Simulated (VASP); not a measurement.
Input:

```
CELL_PARAMETERS angstrom
      1.72826    -2.99344     0.00000
      1.72826     2.99344     0.00000
      0.00000     0.00000     5.37370
ATOMIC_POSITIONS crystal
  Lu 0.33333 0.66667 0.25000
  Lu 0.66667 0.33333 0.75000
```

Level of theory: PBEsol GGA, VASP's PBE PAW potentials (set 64) (plane waves; VASP 6.6.1). Settings: 530 eV cut-off, 11×11×6 Γ-centred mesh, first-order Methfessel-Paxton smearing of 0.10 eV, potentials Lu_3 (4f electrons frozen in the core).

Finite-difference elastic constants of metals are sensitive to mesh and smearing; shear constants can be off by tens of GPa.

Give the elastic stiffness tensor with the ions relaxed (GPa, in the frame of the cell).

```json
[
 {"": "xx", "xx": "102", "yy": "30.1", "zz": "23.2", "yz": "0.0", "xz": "0.0", "xy": "0.0"},
 {"": "yy", "xx": "30.1", "yy": "102", "zz": "23.2", "yz": "0.0", "xz": "0.0", "xy": "0.0"},
 {"": "zz", "xx": "23.2", "yy": "23.2", "zz": "96.7", "yz": "0.0", "xz": "0.0", "xy": "0.0"},
 {"": "yz", "xx": "0.0", "yy": "0.0", "zz": "0.0", "yz": "38.0", "xz": "0.0", "xy": "0.0"},
 {"": "xz", "xx": "0.0", "yy": "0.0", "zz": "0.0", "yz": "0.0", "xz": "38.0", "xy": "0.0"},
 {"": "xy", "xx": "0.0", "yy": "0.0", "zz": "0.0", "yz": "0.0", "xz": "0.0", "xy": "35.8"}
]
```

Predict the Hill bulk modulus, Hill shear modulus, Young's modulus, Poisson's ratio.

```
Quantity               Value
------------------  --------
Hill bulk modulus   503 kbar
Hill shear modulus  37.3 GPa
Young's modulus     89.6 GPa
Poisson's ratio        0.203
```

The compound is Lu in the hcp structure. It was relaxed first, which changed the volume by -6 %.
